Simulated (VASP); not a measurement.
All values below come from PBE GGA, VASP's PBE PAW potentials (set 64) (plane waves; VASP).

VASP input:

File KPOINTS:
```
Automatic mesh
0
Gamma
6 6 6
0 0 0
```

**POSCAR**
```
TlCl
1
    3.8948867623     0.0000000000     0.0000000000
   -0.0000000000     3.8948867623     0.0000000000
    0.0000000000    -0.0000000000     3.8948867623
Tl Cl
1 1
Direct
  0.0000000000   0.0000000000   0.0000000000
  0.5000000000   0.5000000000   0.5000000000
```

### INCAR
```
! general
SYSTEM   =  TlCl
PREC     =  Accurate
ENCUT    =  520   ! plane-wave cut-off (eV)
LREAL    =  F
LASPH    =  T   ! aspherical one-centre terms

! electronic loop
EDIFF    =  1E-6
NELM     =  100
ALGO     =  Normal   ! blocked Davidson
LMAXMIX  =  4   ! l cut-off of mixed one-centre charges

! smearing
ISMEAR   =  0
SIGMA    =  0.05

! functional
GGA      =  PE

! output
LWAVE    =  F
LCHARG   =  T
```

POTCAR, in this order: Tl_d Cl (PBE.64 set). Program: vasp_std.

The run wrote:

### OSZICAR
```
       N       E                     dE             d eps       ncg     rms          rms(c)
DAV:   1     0.103989699773E+03    0.10399E+03   -0.10116E+04   568   0.126E+03
DAV:   2    -0.205133547982E+01   -0.10604E+03   -0.10305E+03   680   0.258E+02
DAV:   3    -0.643288007658E+01   -0.43815E+01   -0.43733E+01   620   0.477E+01
DAV:   4    -0.646423436438E+01   -0.31354E-01   -0.31353E-01   680   0.489E+00
DAV:   5    -0.646468896838E+01   -0.45460E-03   -0.45460E-03   668   0.566E-01    0.304E+00
DAV:   6    -0.604772577739E+01    0.41696E+00   -0.82470E-01   632   0.524E+00    0.200E+00
DAV:   7    -0.601670187178E+01    0.31024E-01   -0.16772E-01   584   0.208E+00    0.124E+00
DAV:   8    -0.601561633387E+01    0.10855E-02   -0.24644E-02   608   0.119E+00    0.209E-01
DAV:   9    -0.601514499199E+01    0.47134E-03   -0.26544E-03   676   0.285E-01    0.110E-01
DAV:  10    -0.601538664418E+01   -0.24165E-03   -0.56822E-04   596   0.141E-01    0.348E-02
DAV:  11    -0.601538181132E+01    0.48329E-05   -0.23850E-05   668   0.372E-02    0.105E-02
DAV:  12    -0.601538227609E+01   -0.46477E-06   -0.34002E-06   576   0.141E-02
   1 F= -.60153823E+01 E0= -.60153823E+01  d E =-.313567E-12
```

**OUTCAR**
```
------------------------ aborting loop because EDIFF is reached ----------------------------------------
  FORCE on cell =-STRESS in cart. coord.  units (eV):
  Direction    XX          YY          ZZ          XY          YZ          ZX
  --------------------------------------------------------------------------------------
  Total        0.0077039      0.0077039      0.0077039     -0.0000000     -0.0000000     -0.0000000
  in kB        0.2088980      0.2088980      0.2088980     -0.0000000     -0.0000000     -0.0000000
  external PRESSURE =       0.2088980 kB  Pullay stress =       0.0000000 kB
  volume of cell :       59.09
      direct lattice vectors                 reciprocal lattice vectors
     3.894886762  0.000000000  0.000000000     0.256746874  0.000000000  0.000000000
     0.000000000  3.894886762  0.000000000     0.000000000  0.256746874  0.000000000
     0.000000000  0.000000000  3.894886762     0.000000000  0.000000000  0.256746874
  FREE ENERGIE OF THE ION-ELECTRON SYSTEM (eV)
  ---------------------------------------------------
  free  energy   TOTEN  =        -6.0153822761 eV

  energy  without entropy=       -6.0153822761  energy(sigma->0) =       -6.01538228
```
(Selected blocks of OUTCAR.)

The compound is TlCl in the CsCl type structure. It was relaxed first.
